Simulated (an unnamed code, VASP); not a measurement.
# Ti2H2CO2 (Ti2C(OH)2 MXene bilayer, AA): VASP beside the unnamed code, part 2 of 3

Wanted: the spread between two codes on one cell, functional and k mesh. Of the first pair: The structure shown is the start of the unnamed-code relaxation below; VASP solves that cell, so the two are compared at the walk's first step.

VASP 6.6.1 and the unnamed code.

So far: Set-up; the unnamed code: relaxation, PBE with D3(BJ).

## (3) VASP: single point, PBE with D3(BJ), start cell, pair 1

Level of this step: PBE with D3(BJ), zero-moment start; plane waves and PAW (H, O, Ti_sv, C) (VASP).

The same cell, functional, mesh and smearing now go to VASP, with its own data sets.

Lines of VASP's logs that name or quote its potential files are left out.

File INCAR:

```
SYSTEM = Ti2H2CO2
PREC = Accurate
ENCUT = 520
EDIFF = 1E-06
NELM = 200
ISMEAR = -1
SIGMA = 0.05
LREAL = .FALSE.
ALGO = Normal
GGA = PE
IVDW = 12
NBANDS = 63
ISPIN = 2
MAGMOM = 0 0 0 0 -0 -0 -0 -0 0 0 0 0 -0 -0
LASPH = .TRUE.
LMAXMIX = 4
LORBIT = 11
LWAVE = .FALSE.
LCHARG = .FALSE.
ISIF = 2
LDIPOL = .TRUE.
IDIPOL = 3
DIPOL = 0.5 0.5 0.5
LVHAR = .TRUE.
GGA_COMPAT = .FALSE.
NELMDL = -8
KPAR = 4
```

File POSCAR:

```
Ti2H2CO2
1.0
    3.1002400000      0.0000000000      0.0000000000
   -1.5501200000      2.6848870000      0.0000000000
    0.0000000000      0.0000000000     62.0061200000
H O Ti C
4 4 4 2
Direct
    0.3333333333      0.6666666667      0.3749629875
    0.6666666667      0.3333333333      0.4814534436
    0.3333333333      0.6666666667      0.5185465564
    0.6666666667      0.3333333333      0.6250370125
    0.3333333333      0.6666666667      0.3907678790
    0.6666666667      0.3333333333      0.4656485521
    0.3333333333      0.6666666667      0.5343514479
    0.6666666667      0.3333333333      0.6092321210
    0.6666666667      0.3333333333      0.4084799694
    0.3333333333      0.6666666667      0.4479364618
    0.6666666667      0.3333333333      0.5520635382
    0.3333333333      0.6666666667      0.5915200306
    0.0000000000      0.0000000000      0.4282082156
    0.0000000000      0.0000000000      0.5717917844
```

File KPOINTS:

```
Automatic mesh
0
Gamma
12 12 1
0 0 0
```

PAW data sets: H, O, Ti_sv and C (PBE family, release 64).

On the command line:

```console
> mpirun -np 4 vasp_std
```

Numbers of over 12 decimals in the logs are rounded to 6 here.

The program printed:

```text
[banner, memory and clock lines left out]
running    4 mpi-ranks, on    1 nodes
 distrk:  each k-point on    1 cores,    4 groups
 distr:  one band on    1 cores,    1 groups

 POSCAR found type information on POSCAR H O TiC
 POSCAR found :  4 types and      14 ions
 LDA part: xc-table for (Slater+PW92), standard interpolation
|                                                                             |
|           W    W    AA    RRRRR   N    N  II  N    N   GGGG   !!!           |
|           W    W   A  A   R    R  NN   N  II  NN   N  G    G  !!!           |
|           W    W  A    A  R    R  N N  N  II  N N  N  G       !!!           |
|           W WW W  AAAAAA  RRRRR   N  N N  II  N  N N  G  GGG   !            |
|           WW  WW  A    A  R   R   N   NN  II  N   NN  G    G                |
|           W    W  A    A  R    R  N    N  II  N    N   GGGG   !!!           |
|                                                                             |
|     One of the lattice vectors is very long (>50 A), but AMIN is rather     |
|     large. This can spoil convergence since charge sloshing might occur     |
|     along the long lattice vector. If problems with convergence are         |
|     observed, try to decrease AMIN to a smaller value (e.g. 0.01).          |
|     Note: This warning only applies if the self-consistency cycle is        |
|     used.                                                                   |
|                                                                             |

 POSCAR, INCAR and KPOINTS ok, starting setup
 FFT: planning ... GRIDC
 FFT: planning ... GRID_SOFT
 FFT: planning ... GRID
 WAVECAR not read
 entering main loop
       N       E                     dE             d eps       ncg     rms          rms(c)
DAV:   1     0.971213494360E+03    0.97121E+03   -0.40495E+04  5556   0.116E+03
DAV:   2     0.333210960124E+02   -0.93789E+03   -0.90234E+03  5715   0.367E+02
DAV:   3    -0.113023155801E+03   -0.14634E+03   -0.14443E+03  6498   0.142E+02
DAV:   4    -0.127629328103E+03   -0.14606E+02   -0.14560E+02  7402   0.416E+01
DAV:   5    -0.128921422518E+03   -0.12921E+01   -0.12917E+01  7146   0.993E+00
DAV:   6    -0.128969093340E+03   -0.47671E-01   -0.47669E-01  7320   0.225E+00
DAV:   7    -0.128970837047E+03   -0.17437E-02   -0.17437E-02  7137   0.346E-01
DAV:   8    -0.128970870778E+03   -0.33731E-04   -0.33731E-04  7296   0.597E-02    0.360E+01
DAV:   9    -0.103856893771E+03    0.25114E+02   -0.10439E+02  6567   0.608E+01    0.108E+01
DAV:  10    -0.102784478332E+03    0.10724E+01   -0.14797E+01  6218   0.250E+01    0.982E+00
DAV:  11    -0.102606514852E+03    0.17796E+00   -0.36942E+00  6898   0.839E+00    0.753E+00
DAV:  12    -0.103076983325E+03   -0.47047E+00   -0.95168E+00  7019   0.120E+01    0.712E+00
DAV:  13    -0.102244588947E+03    0.83239E+00   -0.42553E+00  7156   0.718E+00    0.132E+00
DAV:  14    -0.102165368191E+03    0.79221E-01   -0.13202E+00  7199   0.337E+00    0.158E+00
[...]
DAV:  24    -0.102119146987E+03   -0.76626E-04   -0.32161E-05  4990   0.115E-02    0.346E-03
DAV:  25    -0.102119167367E+03   -0.20380E-04   -0.72994E-06  4359   0.548E-03    0.161E-03
DAV:  26    -0.102119176903E+03   -0.95359E-05   -0.12094E-06  3757   0.353E-03    0.902E-04
DAV:  27    -0.102119183438E+03   -0.65353E-05   -0.79228E-07  3474   0.219E-03    0.643E-04
DAV:  28    -0.102119189486E+03   -0.60471E-05   -0.96788E-07  3548   0.193E-03    0.546E-04
DAV:  29    -0.102119192140E+03   -0.26542E-05   -0.11291E-06  3494   0.181E-03    0.348E-04
DAV:  30    -0.102119193562E+03   -0.14222E-05   -0.67977E-07  3593   0.138E-03    0.238E-04
DAV:  31    -0.102119194098E+03   -0.53612E-06   -0.32656E-07  3598   0.921E-04
   1 F= -.10479064E+03 E0= -.10477217E+03  d E =-.369369E-01  mag=    -0.0000
```

OUTCAR, selected parts (step 3):

```text
ion  position               nearest neighbor table
   1  0.333  0.667  0.375-   5 0.98
   2  0.667  0.333  0.481-   6 0.98
   3  0.333  0.667  0.519-   7 0.98
   4  0.667  0.333  0.625-   8 0.98
   5  0.333  0.667  0.391-   1 0.98   9 2.10   9 2.10   9 2.10
   6  0.667  0.333  0.466-   2 0.98  10 2.10  10 2.10  10 2.10
   7  0.333  0.667  0.534-   3 0.98  11 2.10  11 2.10  11 2.10
   8  0.667  0.333  0.609-   4 0.98  12 2.10  12 2.10  12 2.10
   9  0.667  0.333  0.408-   5 2.10   5 2.10   5 2.10  13 2.17  13 2.17  13 2.17
  10  0.333  0.667  0.448-   6 2.10   6 2.10   6 2.10  13 2.17  13 2.17  13 2.17
  11  0.667  0.333  0.552-   7 2.10   7 2.10   7 2.10  14 2.17  14 2.17  14 2.17
  12  0.333  0.667  0.592-   8 2.10   8 2.10   8 2.10  14 2.17  14 2.17  14 2.17
  13  0.000  0.000  0.428-  10 2.17   9 2.17  10 2.17   9 2.17  10 2.17   9 2.17
  14  0.000  0.000  0.572-  11 2.17  12 2.17  11 2.17  12 2.17  11 2.17  12 2.17

  LATTYP: Found a hexagonal cell.
 ALAT       =     3.1002400000
 C/A-ratio  =    20.0004257735

 Subroutine GETGRP returns: Found 12 space group operations
 (whereof 12 operations were pure point group operations)

The static configuration has the point symmetry D_3d.

 Found     19 irreducible k-points:

   k-points           NKPTS =     19   k-points in BZ     NKDIM =     19   number of bands    NBANDS=     63

   dimension x,y,z NGX =    24 NGY =   24 NGZ =  480
   dimension x,y,z NGXF=    48 NGYF=   48 NGZF=  960

   ENCUT  =  520.0 eV  38.22 Ry    6.18 a.u.   5.76  5.76115.29*2*pi/ulx,y,z

   NELECT =      84.0000    total number of electrons

 k-points in reciprocal lattice and weights: Automatic mesh
   0.00000000  0.00000000  0.00000000       0.007
   0.08333333 -0.00000000  0.00000000       0.042
   0.16666667 -0.00000000  0.00000000       0.042
   0.25000000  0.00000000  0.00000000       0.042
   0.33333333  0.00000000  0.00000000       0.042
   0.41666667  0.00000000  0.00000000       0.042
   0.50000000  0.00000000  0.00000000       0.021
   0.08333333  0.08333333  0.00000000       0.042
   0.16666667  0.08333333  0.00000000       0.083
[...]
0.33333333  0.25000000  0.00000000       0.083
   0.33333333  0.33333333  0.00000000       0.014

 dipolmoment           0.000000      0.000000     -0.000000 electrons x Angstroem

 average (electrostatic) potential at core
       1 -42.3114       2 -41.8167       3 -41.8167       4 -42.3114       5 -78.3417
       6 -78.0482       7 -78.0482       8 -78.3417       9 -81.7631      10 -81.7670
      11 -81.7670      12 -81.7631      13 -54.3306      14 -54.3306

 E-fermi :   0.0339

 spin component 1
 k-point     1 :       0.0000    0.0000    0.0000
  band No.  band energies     occupation
    ...
     39      -1.6987      1.00000
     40      -1.6987      1.00000
     41      -0.5962      1.00000
     42      -0.2164      0.99336
     43      -0.1112      0.94798
     44       0.0825      0.27459
     45       0.0825      0.27458
     46       0.0828      0.27349
     47       0.0828      0.27349
     48       0.1414      0.10445
    ...

 k-point     2 :       0.0833   -0.0000    0.0000
  band No.  band energies     occupation
    ...
     41      -0.5099      0.99998
     42      -0.1570      0.97850
     43      -0.1045      0.94094
     44      -0.0050      0.68539
     45       0.0159      0.58894
     46       0.2515      0.01273
     47       0.2519      0.01263
     48       0.3635      0.00137
     49       0.4369      0.00032
     50       1.2410      0.00000
    ...

 k-point     3 :       0.1667   -0.0000    0.0000
  band No.  band energies     occupation
    ...
     39      -2.1181      1.00000
     40      -2.1175      1.00000
     41      -0.4763      0.99996
     42      -0.3969      0.99982
     43      -0.1746      0.98480
     44       0.1890      0.04306
     45       0.2004      0.03457
     46       0.5913      0.00001
     47       0.5919      0.00001
     48       0.7557      0.00000
    ...

 k-point     4 :       0.2500    0.0000    0.0000
  band No.  band energies     occupation
    ...
     38      -3.1755      1.00000
     39      -2.3261      1.00000
     40      -2.3256      1.00000
     41      -0.8457      1.00000
     42      -0.8042      1.00000
     43       0.2635      0.01003
     44       0.7078      0.00000
     45       0.7195      0.00000
     46       0.9515      0.00000
     47       0.9521      0.00000
    ...

 k-point     5 :       0.3333    0.0000    0.0000
  band No.  band energies     occupation
    ...
     38      -3.1621      1.00000
     39      -2.4202      1.00000
     40      -2.4198      1.00000
     41      -1.2011      1.00000
     42      -1.1714      1.00000
     43       0.9879      0.00000
     44       1.0411      0.00000
     45       1.0481      0.00000
     46       1.3125      0.00000
     47       1.3129      0.00000
    ...

 k-point     6 :       0.4167    0.0000    0.0000
  band No.  band energies     occupation
    ...
     38      -3.1493      1.00000
     39      -2.4370      1.00000
     40      -2.4365      1.00000
     41      -1.4475      1.00000
     42      -1.4243      1.00000
     43       1.0506      0.00000
     44       1.0543      0.00000
     45       1.6196      0.00000
     46       1.6198      0.00000
     47       1.8793      0.00000
    ...

 Edisp (eV)   -2.67144

  Total      -4.05879    -4.05879     0.88034    -0.00000     0.00000    -0.00000
  in kB     -12.59943   -12.59943     2.73280    -0.00000     0.00000    -0.00000
  external pressure =       -7.49 kB  Pullay stress =        0.00 kB

  energy-cutoff  :      520.00
  volume of cell :      516.13
      direct lattice vectors                 reciprocal lattice vectors
     3.100240000  0.000000000  0.000000000     0.322555673  0.186227577  0.000000000
    -1.550120000  2.684887000  0.000000000     0.000000000  0.372455154  0.000000000
     0.000000000  0.000000000 62.006120000     0.000000000  0.000000000  0.016127440

 POSITION                                       TOTAL-FORCE (eV/Angst)
 -----------------------------------------------------------------------------------
     -0.00000      1.78992     23.25000        -0.000000     -0.000000     -0.147423
      1.55012      0.89496     29.85306        -0.000000     -0.000000      0.426030
     -0.00000      1.78992     32.15306        -0.000000     -0.000000     -0.426030
      1.55012      0.89496     38.75612        -0.000000     -0.000000      0.147423
     -0.00000      1.78992     24.23000         0.000000      0.000000     -1.602880
      1.55012      0.89496     28.87306         0.000000      0.000000      1.051122
     -0.00000      1.78992     33.13306        -0.000000      0.000000     -1.051122
      1.55012      0.89496     37.77612        -0.000000     -0.000000      1.602880
      1.55012      0.89496     25.32826         0.000000     -0.000000      3.207086
     -0.00000      1.78992     27.77480         0.000000     -0.000000     -2.883969
      1.55012      0.89496     34.23132        -0.000000     -0.000000      2.883969
     -0.00000      1.78992     36.67786        -0.000000     -0.000000     -3.207086
      0.00000      0.00000     26.55153        -0.000000     -0.000000     -0.035511
      0.00000      0.00000     35.45459        -0.000000     -0.000000      0.035511
 -----------------------------------------------------------------------------------
    total drift:                                0.000000      0.000000     -0.000000

  FREE ENERGIE OF THE ION-ELECTRON SYSTEM (eV)
  ---------------------------------------------------
  free  energy   TOTEN  =      -104.7906379310 eV

  energy  without entropy=     -104.7537009947  energy(sigma->0) =     -104.77216946

 vacuum level on the upper side and lower side of the slab         2.527         2.527

 total charge
# of ion       s       p       d       tot
------------------------------------------
    1        0.609   0.118   0.000   0.727
    2        0.603   0.121   0.000   0.724
    3        0.603   0.121   0.000   0.724
    4        0.609   0.118   0.000   0.727
    5        1.557   3.597   0.000   5.154
    6        1.559   3.597   0.000   5.156
    7        1.559   3.597   0.000   5.156
    8        1.557   3.597   0.000   5.154
    9        2.175   6.201   1.923  10.299
   10        2.176   6.203   1.908  10.287
   11        2.176   6.203   1.908  10.287
   12        2.175   6.201   1.923  10.299
   13        0.883   1.522   0.000   2.405
   14        0.883   1.522   0.000   2.405
--------------------------------------------------
tot         19.124  42.716   7.662  69.503

 magnetization (x)
# of ion       s       p       d       tot
------------------------------------------
    1       -0.000  -0.000   0.000  -0.000
    2        0.000   0.000   0.000   0.000
    3        0.000   0.000   0.000   0.000
    4       -0.000  -0.000   0.000  -0.000
    5       -0.000  -0.000   0.000  -0.000
    6        0.000  -0.000   0.000  -0.000
    7        0.000  -0.000   0.000  -0.000
    8       -0.000  -0.000   0.000  -0.000
    9       -0.000  -0.000   0.000   0.000
   10       -0.000   0.000   0.000   0.000
   11       -0.000   0.000   0.000   0.000
   12       -0.000  -0.000   0.000   0.000
   13       -0.000   0.000   0.000   0.000
   14       -0.000   0.000   0.000   0.000
--------------------------------------------------
tot         -0.000  -0.000   0.000   0.000

[... 2 further parts left out ...]
```

This run allows spin, but its moments start at zero, where symmetry between the spins tends to hold them, although Ti can carry a moment.

## (4) Differences

Known differences besides the potentials themselves: the unnamed code cuts the interaction across the vacuum, VASP repeats the sheet with a dipole correction (LDIPOL); the cutoff is 420 eV in the unnamed code and 520 eV in VASP. Total energies have different zeros and are not compared.

Forces on 10 of the 14 atoms, those with the largest forces and the largest differences (eV/Å; atoms numbered as in POSCAR):

| atom | unnamed code x, y, z | VASP x, y, z |
| --- | --- | --- |
| H1 | 0.000, 0.000, -0.052 | 0.000, 0.000, -0.147 |
| H2 | 0.000, 0.000, 0.333 | 0.000, 0.000, 0.426 |
| H4 | 0.000, 0.000, 0.052 | 0.000, 0.000, 0.147 |
| O5 | 0.000, 0.000, -1.664 | 0.000, 0.000, -1.603 |
| O7 | 0.000, 0.000, -1.111 | 0.000, 0.000, -1.051 |
| O8 | 0.000, 0.000, 1.664 | 0.000, 0.000, 1.603 |
| Ti9 | 0.000, 0.000, 3.200 | 0.000, 0.000, 3.207 |
| Ti10 | 0.000, 0.000, -2.878 | 0.000, 0.000, -2.884 |
| Ti11 | 0.000, 0.000, 2.878 | 0.000, 0.000, 2.884 |
| Ti12 | 0.000, 0.000, -3.200 | 0.000, 0.000, -3.207 |

The forces differ by 35 meV/Å r.m.s., which is 3.3 % of the r.m.s. force of 1.035 eV/Å (both taken over all components). At the cell compared the moments add up to 0.80 μB in the unnamed code and 0.00 μB in VASP, so unlike magnetic states are compared. Where the cell holds vacuum, a pressure given here is an average over it and none of the material.

## (5) the unnamed code: relaxation, PBE with D3(BJ)

This run makes the geometry at which the two programs are then compared.

The structure compared here is the end of the unnamed-code relaxation.

This is the run of step 2 again, met here at its other cell.

(Part 2 of 3 ends here.)

[Lines on the potential files, build, host, timing and source positions are cut from VASP's logs without a mark.]

[Logs are printed without paths, hosts, clocks, repeated set-up lines and the standing remarks that a program may print on its own settings, such as how far it seeks lower states.]

[Hosts, paths, dates, database ids (printed as entryN), source tags and the programs' standing remarks are cut or masked in the printed files.]

[VASP runs that did not converge can be left out without a line of their own.]
